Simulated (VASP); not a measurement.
All values below come from PBE GGA, VASP's PBE PAW potentials (set 64) (plane waves; VASP).

Input for VASP

**INCAR**
```
SIGMA  =  0.05
LHYPERFINE  =  .TRUE.
LMAXMIX  =  4
NELM  =  100
ISYM  =  0
LCHARG  =  .FALSE.
ISMEAR  =  0
MAGMOM  =  71*0.0282
LASPH  =  .TRUE.   ! aspherical one-centre terms
NUPDOWN  =  2
EDIFF  =  1E-6
ENCUT  =  400   ! plane-wave cut-off (eV)
ALGO  =  Fast
ISPIN  =  2
PREC  =  Normal
SYSTEM  =  Al35GeN35
LORBIT  =  11   ! lm-projected
NELMIN  =  4
LWAVE  =  .TRUE.
LREAL  =  Auto   ! projection in real space or not
GGA  =  PE   ! PBE
```

### KPOINTS
```
Automatic mesh
0
Gamma
1 1 1
0 0 0
```

### POSCAR
```
Al35GeN35
1.0
  4.6932676572  -8.1289780179   0.0000000000
  4.6932676572   8.1289780179   0.0000000000
  0.0000000000   0.0000000000  10.0192026156
Al N Ge
35 35 1
Direct
  0.2223196515   0.1129693215   0.2501332523
  0.1112317528   0.2217880424   0.9965992179
  0.2230591386   0.1104762499   0.7502661737
  0.1060282267   0.2290754051   0.5034096828
  0.2241428870   0.4454689321   0.2417340749
  0.1112620341   0.5560287474   0.9966054593
  0.2219463591   0.4442107708   0.7475190814
  0.1058222760   0.5432141990   0.5029922653
  0.2223227547   0.7759422571   0.2501714134
  0.1118449522   0.8891468495   0.0014586359
  0.2229609838   0.7789478486   0.7500836883
  0.1114796245   0.8890255357   0.4998888191
  0.5552669651   0.1108339245   0.2502314113
  0.4445721055   0.2215894659   0.0001505550
  0.5559232154   0.1111144484   0.7498429478
  0.4433582043   0.2218389719   0.5003888906
  0.5558219965   0.4449573062   0.2469314545
  0.4460719684   0.5561760969   0.9947839982
  0.5582645955   0.4441645923   0.7510549205
  0.5556628131   0.7770970620   0.2470620211
  0.4446036276   0.8893524052   0.0001216987
  0.5581551981   0.7803532396   0.7511041904
  0.4433365068   0.8877564267   0.5003690421
  0.8896857228   0.1117965888   0.2491080139
  0.7774010784   0.2218840342   0.0002826490
  0.8882272101   0.1106458401   0.7508824809
  0.7769101693   0.2216628979   0.4995476227
  0.8896358097   0.4443782748   0.2490570525
  0.7784851710   0.5556677446   0.0003409095
  0.8882649477   0.4440080410   0.7507724245
  0.7791595521   0.5578360213   0.5009838977
  0.8895347057   0.7780597838   0.2499341685
  0.7784842557   0.8892025705   0.0004742424
  0.8902260156   0.7783558627   0.7507007999
  0.7790199485   0.8876332877   0.5010283171
  0.2210629355   0.1167936070   0.4421654771
  0.1106264550   0.2210134745   0.1875226720
  0.2229934708   0.1103738660   0.9413019567
  0.1103149335   0.2197478220   0.6949452716
  0.1105932621   0.5562912881   0.1874408152
  0.2226601702   0.4446235612   0.9397457888
  0.1103637433   0.5569363034   0.6945424334
  0.2210130283   0.7707522937   0.4421680155
  0.1123678660   0.8894996941   0.1933872149
  0.2230000797   0.7791191322   0.9411446663
  0.1119268480   0.8892084811   0.6905829513
  0.5533640872   0.1098268583   0.4416052241
  0.4445708651   0.2220950722   0.1915460709
  0.5556084314   0.1109929259   0.9411768225
  0.4452985234   0.2225972000   0.6910937814
  0.5572572771   0.4440855688   0.4399275265
  0.4480122665   0.5571868776   0.1847474515
  0.5569182314   0.4432903809   0.9414249800
  0.4494652964   0.5579484234   0.6987790287
  0.5570076733   0.7792045779   0.4400414224
  0.4445483982   0.8888554093   0.1915382123
  0.5569784995   0.7799462635   0.9415208079
  0.4452230911   0.8889439714   0.6910851525
  0.8851210170   0.1077694093   0.4401503776
  0.7773878875   0.2219463558   0.1915320010
  0.8879716112   0.1106883812   0.9414205240
  0.7778251020   0.2221164423   0.6909770967
  0.8849735465   0.4436709165   0.4400418558
  0.7787442464   0.5560698229   0.1912981788
  0.8880425407   0.4436858208   0.9413072738
  0.7791892727   0.5564557688   0.6914431565
  0.8900307502   0.7782404228   0.4412936481
  0.7786325206   0.8891887747   0.1914083974
  0.8897136855   0.7780792246   0.9419902787
  0.7790903845   0.8891472629   0.6914914937
  0.4207285783   0.5432262989   0.4940735013
```

POTCAR, in this order: Al N Ge (PBE.64 set). Program: vasp_gam. Read from the step before: WAVECAR.

The resulting files:

### OSZICAR
```
       N       E                     dE             d eps       ncg     rms          rms(c)
DAV:   1    -0.516910396792E+03   -0.51691E+03   -0.86246E-06   736   0.737E-03    0.265E-03
RMM:   2    -0.516910396542E+03    0.25054E-06   -0.11794E-06   464   0.266E-03    0.163E-03
RMM:   3    -0.516910396523E+03    0.18490E-07   -0.10021E-06   545   0.178E-03    0.863E-04
RMM:   4    -0.516910396521E+03    0.24829E-08   -0.13629E-07   365   0.788E-04
   1 F= -.51691040E+03 E0= -.51691040E+03  d E =-.889287E-13  mag=     2.0000
```

OUTCAR:
```
------------------------ aborting loop because EDIFF is reached ----------------------------------------
  FORCE on cell =-STRESS in cart. coord.  units (eV):
  Direction    XX          YY          ZZ          XY          YZ          ZX
  --------------------------------------------------------------------------------------
  Total       -9.0548462    -11.8829619    -12.8007927     -2.7353301     -0.0743815      0.0610995
  in kB      -18.9765489    -24.9035270    -26.8270562     -5.7325243     -0.1558838      0.1280483
  external PRESSURE =     -23.5690440 kB  Pullay stress =       0.0000000 kB
  volume of cell :      764.49
      direct lattice vectors                 reciprocal lattice vectors
     4.693267657 -8.128978018  0.000000000     0.106535582 -0.061508347  0.000000000
     4.693267657  8.128978018  0.000000000     0.106535582  0.061508347  0.000000000
     0.000000000  0.000000000 10.019202616     0.000000000  0.000000000  0.099808342
 POSITION                                       TOTAL-FORCE (eV/Angst)
 -----------------------------------------------------------------------------------
      1.57360     -0.88891      2.50614         0.001435      0.008085     -0.003075
      1.56295      0.89871      9.98513         0.008469      0.003419      0.008984
      1.56537     -0.91518      7.51707        -0.000211      0.005222     -0.001831
      1.57273      1.00025      5.04376        -0.002697      0.014161     -0.001436
      3.14267      1.79915      2.42198         0.000126     -0.001982      0.007522
      3.13177      3.61550      9.98519        -0.001411     -0.008390      0.003075
      3.12645      1.80678      7.48955         0.004781     -0.006539     -0.005344
      3.04610      3.55555      5.03958        -0.001162     -0.009955      0.003227
      4.68512      4.50036      2.50652        -0.005368     -0.002746     -0.007231
      4.69792      6.31867      0.01461         0.009960     -0.006169     -0.010688
      4.70223      4.51961      7.51524        -0.001998     -0.010486      0.003529
      4.69564      6.32065      5.00849        -0.012937      0.001750     -0.002195
      3.12619     -3.61279      2.50712        -0.002249     -0.002642     -0.006446
      3.12647     -1.81262      0.00151         0.013972     -0.004872      0.002037
      3.13059     -3.61584      7.51283         0.001184     -0.003384      0.000155
      3.12195     -1.80072      5.01350         0.002808      0.003810     -0.000364
      4.69693     -0.90122      2.47406        -0.000742      0.009752      0.002472
      4.70382      0.89503      9.96694         0.005358      0.006411      0.006172
      4.70467     -0.92752      7.52497         0.000620      0.015067     -0.003209
      6.25500      1.80003      2.47536         0.005537      0.001920     -0.005898
      6.26061      3.61535      0.00122         0.008062     -0.008489      0.003850
      6.28198      1.80624      7.52547         0.005175     -0.003065     -0.001628
      6.24718      3.61268      5.01330        -0.002458      0.003194      0.003486
      4.70022     -6.32344      2.49586         0.000070     -0.001109      0.008942
      4.68991     -4.51579      0.00283         0.002517      0.004437     -0.004140
      4.68798     -6.32094      7.52324         0.000621      0.005061      0.000974
      4.68657     -4.51359      5.00507        -0.007463     -0.002886      0.001138
      6.26089     -3.61949      2.49535         0.003200     -0.000651     -0.002999
      6.26154     -1.81128      0.00342         0.006367     -0.003401      0.004053
      6.25271     -3.61135      7.52214        -0.000627     -0.014032      0.000915
      6.27488     -1.79913      5.01946        -0.007165      0.009867     -0.000513
      7.82647     -0.90618      2.50414        -0.003664     -0.000503     -0.000908
      7.82690      0.90003      0.00475         0.003008     -0.000481     -0.000171
      7.83110     -0.90939      7.52142        -0.002958      0.004153      0.000230
      7.82205      0.88292      5.01990        -0.001422      0.005896     -0.002034
      1.58565     -0.84760      4.43015        -0.004094     -0.002471     -0.004371
      1.55647      0.89733      1.87883         0.003691     -0.000028      0.000580
      1.56458     -0.91548      9.43110         0.003179      0.005111      0.000696
      1.54907      0.88958      6.96280         0.000222      0.005106     -0.000464
      3.12987      3.62307      1.87801        -0.003913     -0.002493     -0.001745
      3.13174      1.80434      9.41550        -0.007656     -0.000708     -0.001786
      3.13182      3.63018      6.95876        -0.006563     -0.003439      0.010518
      4.65462      4.46882      4.43017        -0.002970      0.006648     -0.003111
      4.70203      6.31729      1.93759         0.006910     -0.007973     -0.008914
      4.70321      4.52068      9.42952        -0.002116     -0.006732      0.006111
      4.69860      6.31851      6.91909         0.010283     -0.004219      0.004938
      3.11253     -3.60550      4.42453        -0.011158      0.003557     -0.001784
      3.12884     -1.80850      1.91914        -0.007371     -0.002356     -0.003934
      3.12854     -3.61427      9.42984         0.005265     -0.004294      0.001991
      3.13461     -1.81033      6.92421        -0.007127      0.009889      0.004533
      4.69957     -0.91997      4.40772        -0.011815      0.004763      0.004415
      4.71767      0.88748      1.85102        -0.002634     -0.003311     -0.004622
      4.69425     -0.92368      9.43233         0.008376      0.000329      0.004026
      4.72806      0.88186      7.00121        -0.006918     -0.008834     -0.005002
      6.27120      1.80623      4.40886        -0.006466      0.002417      0.003668
      6.25802      3.61176      1.91906        -0.000718      0.008234     -0.000926
      6.27455      1.81250      9.43329         0.000117      0.001428     -0.004649
      6.26160      3.60700      6.92412        -0.000499      0.007223      0.005047
      4.65990     -6.31907      4.40996        -0.005773      0.000081     -0.001997
      4.69014     -4.51517      1.91900        -0.001462     -0.000512     -0.012419
      4.68698     -6.31852      9.43228         0.018466      0.000834     -0.001178
      4.69299     -4.51734      6.92304        -0.002660      0.000892      0.005871
      6.23568     -3.58734      4.40887         0.001478      0.003963     -0.000466
      6.26464     -1.81012      1.91666        -0.006050     -0.010308     -0.002713
      6.25016     -3.61217      9.43115         0.006565     -0.010763      0.001249
      6.26854     -1.81060      6.92771        -0.008432     -0.001898      0.005179
      7.82964     -0.90874      4.42141        -0.001416     -0.000474      0.003204
      7.82753      0.89871      1.91776         0.006837     -0.000258     -0.000397
      7.82740     -0.90747      9.43799         0.015803     -0.011253      0.000174
      7.82949      0.89465      6.92819        -0.002514      0.001862      0.002953
      4.52410      0.99578      4.95022        -0.005605      0.009563     -0.005327
 -----------------------------------------------------------------------------------
    total drift:                                0.014360     -0.007543      0.016186
  FREE ENERGIE OF THE ION-ELECTRON SYSTEM (eV)
  ---------------------------------------------------
  free  energy   TOTEN  =      -516.9103965206 eV

  energy  without entropy=     -516.9103965206  energy(sigma->0) =     -516.91039652

 total charge

# of ion       s       p       d       tot
------------------------------------------
    1        0.360   0.431   0.000   0.791
    2        0.361   0.434   0.000   0.795
    3        0.362   0.436   0.000   0.797
    4        0.369   0.387   0.000   0.756
    5        0.376   0.410   0.000   0.786
    6        0.361   0.434   0.000   0.795
    7        0.357   0.429   0.000   0.787
    8        0.369   0.387   0.000   0.756
    9        0.360   0.431   0.000   0.791
   10        0.360   0.432   0.000   0.793
   11        0.362   0.436   0.000   0.797
   12        0.361   0.418   0.000   0.779
   13        0.361   0.433   0.000   0.794
...
```
(Selected blocks of OUTCAR.)

### OUTCAR
```
 val. band max:        9.0098611405   @ k =   0.0000   0.0000   0.0000

 cond. band min:       9.3161095760   @ k =   0.0000   0.0000   0.0000


 Fermi energy:         9.2735700641

 spin component 1

 k-point     1 :       0.0000    0.0000    0.0000
  band No.  band energies     occupation
      1      -9.1754      1.00000
      2      -8.3513      1.00000
      3      -8.2956      1.00000
      4      -8.0841      1.00000
      5      -8.0001      1.00000
      6      -7.9535      1.00000
      7      -7.9517      1.00000
      8      -7.9369      1.00000
      9      -7.8071      1.00000
     10      -7.4545      1.00000
     11      -7.4012      1.00000
     12      -7.3430      1.00000
     13      -7.3181      1.00000
     14      -7.3156      1.00000
     15      -7.3125      1.00000
     16      -7.3090      1.00000
     17      -7.3062      1.00000
     18      -7.3039      1.00000
     19      -7.2993      1.00000
     20      -7.2907      1.00000
     21      -7.0785      1.00000
     22      -7.0093      1.00000
     23      -6.7912      1.00000
     24      -6.7402      1.00000
     25      -6.7258      1.00000
     26      -6.6786      1.00000
     27      -6.6745      1.00000
     28      -6.6711      1.00000
     29      -6.6671      1.00000
     30      -6.6033      1.00000
     31      -6.5838      1.00000
     32      -6.5777      1.00000
     33      -6.5548      1.00000
     34      -6.5531      1.00000
     35      -6.5457      1.00000
     36      -1.0796      1.00000
     37       0.0393      1.00000
     38       0.8224      1.00000
     39       1.0565      1.00000
     40       1.1234      1.00000
     41       1.1393      1.00000
     42       1.1468      1.00000
     43       1.1535      1.00000
     44       1.1795      1.00000
     45       1.2009      1.00000
     46       1.2025      1.00000
     47       1.2065      1.00000
     48       1.2098      1.00000
     49       1.2215      1.00000
...
```

At this cut-off the stress carries a Pulay error, which pulls relaxed volumes low.  The supercell is sampled at Γ alone, which is coarse: total energies, pressure and levels can be off, energies of defects by several tenths of an eV.

The cell is a supercell with a neutral defect, built from AlN (wurtzite): Ge_Al-vac_N. NUPDOWN holds it in the triplet state; the singlet isn't compared here, so this needn't be the ground state.
